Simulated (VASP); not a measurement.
# Ba3SbP (Pm-3m) in VASP: single point with r2SCAN

Aim: the single point of Ba3SbP with r2SCAN.

Program: VASP 6.6.1. These are calculated values, not measurements. Logs are shortened: lines on timing, memory, paths and dates and some standing lists are left out, and cuts for length are marked.

**1. The cell of the first run**

Symmetry: Pm-3m, No. 221, cubic system. Conventional cell: a = 6.075 Å, b = 6.075 Å, c = 6.075 Å, α = 90.00°, β = 90.00°, γ = 90.00°. Sb (site symmetry m-3m) has 12 Ba at 4.30 Å and 8 P at 5.26 Å within 5.6 Å. Within 4.0 Å of P (site symmetry m-3m) lie 6 Ba at 3.04 Å. Within 4.0 Å of Ba (site symmetry 4/mmm) lie 2 P at 3.04 Å.

**2. Single point, r2SCAN**

Input file POSCAR:

```
Ba3SbP
1.0
    6.0754345176      0.0000000000      0.0000000000
    0.0000000000      6.0754345176      0.0000000000
    0.0000000000      0.0000000000      6.0754345176
Sb P Ba
1 1 3
Direct
    0.0000000000      0.0000000000      0.0000000000
    0.5000000000      0.5000000000      0.5000000000
    0.5000000000      0.5000000000      0.0000000000
    0.0000000000      0.5000000000      0.5000000000
    0.5000000000      0.0000000000      0.5000000000
```

Input file INCAR.step1:

```
PREC     = Accurate       # precision mode
ENCUT    = 520            # plane-wave cutoff, eV
ISMEAR   = -1             # smearing method
SIGMA    = 0.01           # smearing width, eV
LREAL    = F              # projectors in reciprocal space
LASPH    = T              # aspherical terms in the spheres
NELM     = 60             # most SCF steps
NBANDS   = 28             # bands
GGA      = PE             # functional
ALGO     = Normal         # electronic algorithm
EDIFF    = 1E-4           # SCF threshold, eV
LWAVE    = T              # write WAVECAR
LCHARG   = F              # write CHGCAR
```

Input file INCAR.step2:

```
PREC     = Accurate       # precision mode
ENCUT    = 520            # plane-wave cutoff, eV
EDIFF    = 1E-6           # SCF threshold, eV
ISMEAR   = -1             # smearing method
SIGMA    = 0.01           # smearing width, eV
LREAL    = F              # projectors in reciprocal space
LASPH    = T              # aspherical terms in the spheres
NELM     = 60             # most SCF steps
ALGO     = Normal         # electronic algorithm
ISIF     = 2              # what is computed and relaxed
LWAVE    = F              # write WAVECAR
LCHARG   = T              # write CHGCAR
METAGGA  = R2SCAN         # meta-GGA
LMIXTAU  = T            
LELF     = T              # ELF
LVHAR    = T            
NBANDS   = 28             # bands
ISTART   = 1
```

Input file KPOINTS:

```
regular mesh
0
Gamma
  3 3 3
```

Potentials or basis: VASP PAW PBE potentials, release 64 (Sb, P, Ba_sv).

Launch:

```bash
$ cat potpaw_PBE.64/Sb/POTCAR potpaw_PBE.64/P/POTCAR potpaw_PBE.64/Ba_sv/POTCAR > POTCAR
$ cp INCAR.step1 INCAR
$ mpirun -np 1 vasp_std > vasp.out
$ cp INCAR.step2 INCAR
$ mpirun -np 1 vasp_std > vasp.out
```

OUTCAR:

```text
PREC = Accurate
   ENCUT = 520
   EDIFF = 1E-6
   ISMEAR = -1
   LREAL = F
   LASPH = T
   NELM = 60
   ISIF = 2
   METAGGA = R2SCAN
   ISTART = 1

 ion  position               nearest neighbor table
   1  0.000  0.000  0.000-
   2  0.500  0.500  0.500-   3 3.04   4 3.04   5 3.04   3 3.04   5 3.04   4 3.04
   3  0.500  0.500  0.000-   2 3.04   2 3.04   5 4.30   4 4.30   4 4.30   5 4.30   5 4.30   5 4.30
                             4 4.30   4 4.30
   4  0.000  0.500  0.500-   2 3.04   2 3.04   5 4.30   3 4.30   5 4.30   3 4.30   3 4.30   5 4.30
                             3 4.30   5 4.30
   5  0.500  0.000  0.500-   2 3.04   2 3.04   4 4.30   3 4.30   3 4.30   3 4.30   4 4.30   3 4.30
                             4 4.30   4 4.30

  LATTYP: Found a simple cubic cell.
 ALAT       =     6.0754345176

  Lattice vectors:

 A1 = (   6.0754345176,   0.0000000000,   0.0000000000)
 A2 = (   0.0000000000,   6.0754345176,   0.0000000000)
 A3 = (   0.0000000000,   0.0000000000,   6.0754345176)

Analysis of symmetry for initial positions (statically):
=====================================================================
 Subroutine PRICEL returns:
 Original cell was already a primitive cell.

 Routine SETGRP: Setting up the symmetry group for a
 simple cubic supercell.

 Subroutine GETGRP returns: Found 48 space group operations
 (whereof 48 operations were pure point group operations)
 out of a pool of 48 trial point group operations.

The static configuration has the point symmetry O_h .

Analysis of symmetry for dynamics (positions and initial velocities):
=====================================================================
 Subroutine PRICEL returns:
 Original cell was already a primitive cell.

 Routine SETGRP: Setting up the symmetry group for a
 simple cubic supercell.

 Subroutine GETGRP returns: Found 48 space group operations
 (whereof 48 operations were pure point group operations)
 out of a pool of 48 trial point group operations.

The dynamic configuration has the point symmetry O_h .

 Subroutine INISYM returns: Found 48 space group operations
 (whereof 48 operations are pure point group operations),
 and found     1 'primitive' translations

----------------------------------------------------------------------------------------

                                     Primitive cell

  volume of cell :     224.2498

  direct lattice vectors                    reciprocal lattice vectors
[... 73 lines left out ...]
   LREAL  =      F    real-space projection
   EDIFFG = 0.1E-04   stopping-criterion for IOM
   NSW    =      0    number of steps for IOM
   IBRION =     -1    ionic relax: 0-MD 1-quasi-New 2-CG
   NFREE  =      0    steps in history (QN), initial steepest desc. (CG)
   ISIF   =      2    stress and relaxation
   ISYM   =      2    0-nonsym 1-usesym 2-fastsym
   POTIM  = 0.5000    time-step for ionic-motion
   TEBEG  =    0.0;   TEEND  =   0.0 temperature during run
   PSTRESS=    0.0 pullay stress
   NELECT =      40.0000    total number of electrons
   NUPDOWN=      -1.0000    fix difference up-down
   EMIN   =  10.00;   EMAX   =-10.00  energy-range for DOS
   EFERMI =   0.00;   METHOD = LEGACY
   ISMEAR =    -1;   SIGMA  =   0.01  broadening in eV -4-tet -1-fermi 0-gaus
   EFERMI_NEDOS =   21; number of points for ismear=-14 and -15
   IALGO  =     38    algorithm
   IMIX   =      4    mixing-type and parameters
     AMIX     =   0.40;   BMIX     =  1.00
     AMIX_MAG =   1.60;   BMIX_MAG =  1.00
  volume/ion in A,a.u.               =      44.85       302.66
  Fermi-wavevector in a.u.,A,eV,Ry     =   0.921547  1.741471 11.554732  0.849249
  Thomas-Fermi vector in A             =   2.046975
   LORBIT       =      0    0 simple, 1 ext, 2 COOP (PROOUT), +10 PAW based schemes
   METAGGA = R2SCAN    functional components
   LHFCALC =     F    Hartree Fock is set to
   AEXX    =    0.0000 exact exchange contribution
   IVDW    =     0    specifies the selected vdW correction
   LEPSILON=     F    determine dielectric tensor
   LRPA    =     F    only Hartree local field effects (RPA)
 non-spin polarized calculation
  energy-cutoff  :      520.00
  volume of cell :      224.25
 maximum number of plane-waves:      6038
 NGX is ok and might be reduce to    48
   NGX = 23   NGY = 23   NGZ = 23

 number of electron      39.9999991 magnetization

 Free energy of the ion-electron system (eV)
  ---------------------------------------------------
  ext. energy  EPLUGINS =         0.00000000
  ---------------------------------------------------
  free energy    TOTEN  =      -119.09775065 eV

  energy without entropy =     -119.09775065  energy(sigma->0) =     -119.09775065

 E-fermi :   2.5031     XC(G=0):  -8.2972

 val. band max:        2.2727447727   @ k =   0.0000   0.0000   0.0000
 cond. band min:       3.0226994576   @ k =   0.0000   0.0000   0.0000
 fundamental gap:      0.7499546848
 Fermi energy:         2.5030744691

 k-point     1 :       0.0000    0.0000    0.0000
  band No.  band energies     occupation
      1     -26.9006      2.00000
      2     -26.8246      2.00000
      3     -26.8246      2.00000
      4     -11.9475      2.00000
      5     -11.9475      2.00000
      6     -11.9475      2.00000
[... 113 lines left out ...]
     27       5.4821      0.00000
     28       6.0084      0.00000

------------------------ aborting loop because EDIFF is reached ----------------------------------------

  FORCE on cell =-STRESS in cart. coord.  units (eV):
  Direction    XX          YY          ZZ          XY          YZ          ZX
  --------------------------------------------------------------------------------------
  -------------------------------------------------------------------------------------
  Total        0.6708252      0.6708252      0.6708252     -0.0000000     -0.0000000      0.0000000
  in kB        4.7927844      4.7927844      4.7927844     -0.0000000     -0.0000000      0.0000000
  external PRESSURE =       4.7927844 kB  Pullay stress =       0.0000000 kB

 VOLUME and BASIS-vectors are now :
 -----------------------------------------------------------------------------
  energy-cutoff  :      520.00
  volume of cell :      224.25
      direct lattice vectors                 reciprocal lattice vectors
     6.075434518  0.000000000  0.000000000     0.164597281  0.000000000  0.000000000
     0.000000000  6.075434518  0.000000000     0.000000000  0.164597281  0.000000000
     0.000000000  0.000000000  6.075434518     0.000000000  0.000000000  0.164597281

 POSITION                                       TOTAL-FORCE (eV/Angst)
 -----------------------------------------------------------------------------------
      0.00000      0.00000      0.00000         0.000000      0.000000      0.000000
      3.03772      3.03772      3.03772         0.000000      0.000000      0.000000
      3.03772      3.03772      0.00000         0.000000      0.000000      0.000000
      0.00000      3.03772      3.03772         0.000000      0.000000      0.000000
      3.03772      0.00000      3.03772         0.000000      0.000000      0.000000
 -----------------------------------------------------------------------------------
    total drift:                                0.000000     -0.000000     -0.000000

  FREE ENERGIE OF THE ION-ELECTRON SYSTEM (eV)
  ---------------------------------------------------
  free  energy   TOTEN  =      -119.0977506470 eV

  energy  without entropy=     -119.0977506470  energy(sigma->0) =     -119.09775065
```

OUTCAR.step1:

```text
PREC = Accurate
   ENCUT = 520
   ISMEAR = -1
   LREAL = F
   LASPH = T
[... 335 lines left out ...]
      3.03772      3.03772      3.03772         0.000000      0.000000      0.000000
      3.03772      3.03772      0.00000         0.000000      0.000000      0.000000
      0.00000      3.03772      3.03772         0.000000      0.000000      0.000000
      3.03772      0.00000      3.03772         0.000000      0.000000      0.000000
 -----------------------------------------------------------------------------------
    total drift:                                0.000000      0.000000     -0.000000

  FREE ENERGIE OF THE ION-ELECTRON SYSTEM (eV)
  ---------------------------------------------------
  free  energy   TOTEN  =       -19.3869732214 eV

  energy  without entropy=      -19.3869732103  energy(sigma->0) =      -19.38697322
```

Run time: 1.9 min. Hardware: 1 thread of Intel Xeon 6975P-C, shared host; peak memory 0.37 GiB.

What came out:

| Quantity | Value |
| --- | --- |
| Free energy | -119.0978 eV |
| Pressure | 0.5 GPa |
| Band gap on the k mesh | 0.75 eV, direct |

Caveat: the PAW data sets were made with another functional, which shifts forces and pressure a little; spin-orbit coupling is left out, which moves the levels of the heavy elements. r2SCAN opens gaps a little over a GGA but as a rule still falls short of measured ones.
